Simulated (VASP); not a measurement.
All values below come from TPSS meta-GGA, VASP's PBE PAW potentials (set 64) (plane waves; VASP 6.6.1).

VASP ran on this input.

POSCAR:
```
Cs atom
12.0
  1.0000000000   0.0000000000   0.0000000000
  0.0000000000   1.0416666667   0.0000000000
  0.0000000000   0.0000000000   1.0833333333
Cs
1
Cartesian
  0.0000000000   0.0000000000   0.0000000000
```

INCAR:
```
ENCUT = 520   # plane-wave cut-off (eV)
PREC = Normal
LMAXMIX = 4
MAGMOM = 1
LORBIT = 10
EDIFF = 1E-6
LWAVE = .FALSE.
ISMEAR = 0   # Gaussian
NUPDOWN = 1
METAGGA = TPSS
LCHARG = .FALSE.
ALGO = All   # all-band CG
LREAL = .FALSE.
LASPH = .TRUE.
SYSTEM = Cs atom
ISPIN = 2   # spin-polarised
SIGMA = 0.01
NELM = 200   # most electronic steps
LMIXTAU = .TRUE.
ISYM = 0
```

**KPOINTS**
```
Automatic mesh
0
Gamma
1 1 1
0 0 0
```

POTCAR, in this order: Cs_sv (PBE.64 set). Program: vasp_gam. Read from the step before: WAVECAR.

Output

**OUTCAR**
```
 ion  position               nearest neighbor table
   1  0.000  0.000  0.000-
 Subroutine IBZKPT returns following result:
 Found      1 irreducible k-points:

 Following reciprocal coordinates:
            Coordinates               Weight
  0.000000  0.000000  0.000000      1.000000
   k-points           NKPTS =      1   k-points in BZ     NKDIM =      1   number of bands    NBANDS=      9
   number of dos      NEDOS =    301   number of ions     NIONS =      1
   total plane-waves  NPLWV = 392000
   dimension x,y,z NGX =    70 NGY =   70 NGZ =   80
   dimension x,y,z NGXF=   140 NGYF=  140 NGZF=  160
   ions per type =               1
   PREC   = normal    normal or accurate (medium, high low for compatibility)
   ISTART =      1    job   : 0-new  1-cont  2-samecut
   ICHARG =      0    charge: 1-file 2-atom 10-const
   ISPIN  =      2    spin polarized calculation?
   LNONCOLLINEAR =      F non collinear calculations
   LSORBIT =      F    spin-orbit coupling
   INIWAV =      1    electr: 0-lowe 1-rand  2-diag
   ENCUT  =  520.0 eV  38.22 Ry    6.18 a.u.  22.31 23.24 24.17*2*pi/ulx,y,z
   NELM   =    200;   NELMIN=  2; NELMDL=  0     # of ELM steps
   EDIFF  = 0.1E-05   stopping-criterion for ELM
   LREAL  =      F    real-space projection
   NLSPLINE    = F    spline interpolate recip. space projectors
   LMAXMIX     =    4 max onsite mixed and CHGCAR
   VOSKOWN=      0    Vosko Wilk Nusair interpolation
   EDIFFG = 0.1E-04   stopping-criterion for IOM
   NSW    =      0    number of steps for IOM
   NBLOCK =      1;   KBLOCK =      1    inner block; outer block
   IBRION =     -1    ionic relax: 0-MD 1-quasi-New 2-CG
   NFREE  =      0    steps in history (QN), initial steepest desc. (CG)
   ISIF   =      2    stress and relaxation
   ISYM   =      0    0-nonsym 1-usesym 2-fastsym
   TEIN   =    0.0    initial temperature
   TEBEG  =    0.0;   TEEND  =   0.0 temperature during run
   SMASS  =  -3.00    Nose mass-parameter (am)
   PSTRESS=    0.0 pullay stress
   NELECT =       9.0000    total number of electrons
   EFERMI =   0.00;   METHOD = LEGACY
   ISMEAR =     0;   SIGMA  =   0.01  broadening in eV -4-tet -1-fermi 0-gaus
   IALGO  =     58    algorithm
   LDIAG  =      T    sub-space diagonalisation (order eigenvalues)
   IMIX   =      4    mixing-type and parameters
     AMIX     =   0.40;   BMIX     =  1.00
     AMIX_MAG =   1.60;   BMIX_MAG =  1.00
     AMIN     =   0.10
   METAGGA = TPSS    functional components
   VOSKOWN =     0    Vosko Wilk Nusair interpolation
   LHFCALC =     F    Hartree Fock is set to
   LHFONE  =     F    Hartree Fock one center treatment
   AEXX    =    0.0000 exact exchange contribution
   IVDW    =     0    specifies the selected vdW correction
   LEPSILON=     F    determine dielectric tensor
   LRPA    =     F    only Hartree local field effects (RPA)
  energy-cutoff  :      520.00
  volume of cell :     1950.00
      direct lattice vectors                 reciprocal lattice vectors
    12.000000000  0.000000000  0.000000000     0.083333333  0.000000000  0.000000000
     0.000000000 12.500000000  0.000000000     0.000000000  0.080000000  0.000000000
     0.000000000  0.000000000 13.000000000     0.000000000  0.000000000  0.076923077
 k-point     1 :   0.0000 0.0000 0.0000  plane waves:   26244
 maximum number of plane-waves:     26244
```

File OSZICAR:
```
       N       E                     dE             d eps       ncg     rms           ort
SDA:   1    -0.789988002438E+01   -0.78999E+01    0.00000E+00     9   0.440E-01   0.000E+00
CGA:   2    -0.791598834937E+01   -0.16108E-01   -0.16086E-01     9   0.154E-01   0.194E-03
CGA:   3    -0.791875276066E+01   -0.27644E-02   -0.32110E-02     9   0.243E+00  -0.623E-05
CGA:   4    -0.791927067316E+01   -0.51791E-03   -0.53614E-03     9   0.442E-02  -0.238E-01
CGA:   5    -0.792020320732E+01   -0.93253E-03   -0.93096E-03     9   0.121E-02   0.101E-03
SDA:   6    -0.792034549583E+01   -0.14229E-03   -0.14242E-03     9   0.707E-03   0.878E-03
CGA:   7    -0.792065027723E+01   -0.30478E-03   -0.30390E-03     9   0.432E-03   0.388E-05
CGA:   8    -0.792077340182E+01   -0.12312E-03   -0.13599E-03     9   0.304E-03  -0.351E-04
SDA:   9    -0.792077354414E+01   -0.14232E-06   -0.12095E-07     9   0.266E-03   0.273E-03
SDA:  10    -0.792077802981E+01   -0.44857E-05   -0.45984E-05     9   0.943E-04   0.983E-04
 trl  11    -0.792077781415E+01    0.21566E-06   -0.30717E-04     9   0.943E-04   0.896E-04
SDA:  12    -0.792077677731E+01    0.12525E-05   -0.30717E-04     9   0.863E-04   0.878E-04
SDA:  13    -0.792077742118E+01   -0.64386E-06   -0.64605E-06     9   0.746E-04   0.789E-04
 trl  14    -0.792077452902E+01    0.28922E-05   -0.28728E-04     9   0.746E-04   0.657E-04
SDA:  15    -0.792077190273E+01    0.55185E-05   -0.28728E-04     9   0.544E-04   0.560E-04
CGA:  16    -0.792081293267E+01   -0.41030E-04   -0.42561E-04     9   0.301E-04   0.827E-05
 trl  17    -0.792078962040E+01    0.23312E-04    0.20953E-04     9   0.347E-04   0.189E-04
SDA:  18    -0.792081615008E+01   -0.32174E-05    0.20953E-04     9   0.137E-04   0.120E-04
 trl  19    -0.792072281174E+01    0.93338E-04    0.92015E-04     9   0.137E-04   0.105E-04
SDA:  20    -0.792048012664E+01    0.33602E-03    0.92015E-04     9   0.125E-03   0.748E-05
CGA:  21    -0.792082249852E+01   -0.34237E-03   -0.36370E-03     9   0.189E-04  -0.263E-04
SDA:  22    -0.792082725303E+01   -0.47545E-05   -0.41103E-05     9   0.127E-04   0.600E-05
SDA:  23    -0.792082836789E+01   -0.11149E-05   -0.57627E-06     9   0.107E-04   0.112E-04
 trl  24    -0.792082763767E+01    0.73022E-06   -0.31711E-05     9   0.107E-04   0.897E-05
SDA:  25    -0.792082901116E+01   -0.64327E-06   -0.31711E-05     9   0.823E-05   0.853E-05
SDA:  26    -0.792083263081E+01   -0.36197E-05   -0.27391E-04     9   0.617E-05   0.558E-05
SDA:  27    -0.792083299347E+01   -0.36266E-06   -0.36602E-06     9   0.108E-04   0.699E-05
   1 F= -.79208330E+01 E0= -.79208330E+01  d E =-.984158E-22  mag=     1.0000
```

### OUTCAR
```
------------------------ aborting loop because EDIFF is reached ----------------------------------------
  FORCE on cell =-STRESS in cart. coord.  units (eV):
  Direction    XX          YY          ZZ          XY          YZ          ZX
  --------------------------------------------------------------------------------------
  Total       -0.1164028     -0.0910407     -0.0705173      0.0000232     -0.0000224     -0.0000343
  in kB       -0.0956400     -0.0748017     -0.0579391      0.0000191     -0.0000184     -0.0000282
  external PRESSURE =      -0.0761269 kB  Pullay stress =       0.0000000 kB
  volume of cell :     1950.00
      direct lattice vectors                 reciprocal lattice vectors
    12.000000000  0.000000000  0.000000000     0.083333333  0.000000000  0.000000000
     0.000000000 12.500000000  0.000000000     0.000000000  0.080000000  0.000000000
     0.000000000  0.000000000 13.000000000     0.000000000  0.000000000  0.076923077
 POSITION                                       TOTAL-FORCE (eV/Angst)
 -----------------------------------------------------------------------------------
      0.00000      0.00000      0.00000        -0.000006      0.000010     -0.000003
 -----------------------------------------------------------------------------------
    total drift:                               -0.000006      0.000010     -0.000003
  FREE ENERGIE OF THE ION-ELECTRON SYSTEM (eV)
  ---------------------------------------------------
  free  energy   TOTEN  =        -7.9208329935 eV

  energy  without entropy=       -7.9208329935  energy(sigma->0) =       -7.92083299

 total charge

# of ion       s       p       d       tot
------------------------------------------
    1        1.860   4.695   0.000   6.556

 magnetization (x)

# of ion       s       p       d       tot
------------------------------------------
    1        0.030  -0.009   0.000   0.021
```
(Selected blocks of OUTCAR.)

**OUTCAR**
```
 val. band max:       -2.0148358893   @ k =   0.0000   0.0000   0.0000

 cond. band min:      -1.3134011158   @ k =   0.0000   0.0000   0.0000


 Fermi energy:        -1.8821192599

 spin component 1

 k-point     1 :       0.0000    0.0000    0.0000
  band No.  band energies     occupation
      1     -26.8868      1.00000
      2     -13.5909      1.00000
      3     -13.5899      1.00000
      4     -13.5883      1.00000
      5      -2.0148      1.00000
      6      -0.5805      0.00000
      7      -0.5679      0.00000
      8      -0.5520      0.00000
      9      -0.3468      0.00000

 Fermi energy:       -13.4450020295

 spin component 2

 k-point     1 :       0.0000    0.0000    0.0000
  band No.  band energies     occupation
      1     -26.8428      1.00000
      2     -13.5232      1.00000
      3     -13.5219      1.00000
      4     -13.5201      1.00000
      5      -1.3134      0.00000
      6       0.2276      0.00000
      7       0.2431      0.00000
      8       0.3193      0.00000
      9       0.3332      0.00000
```

The atom is in its ground configuration, a doublet with one 6s electron outside closed shells. Unless said otherwise, spin-orbit coupling is left out, though it shifts the bands of the heavy elements here.

The cell is a free atom in a box.
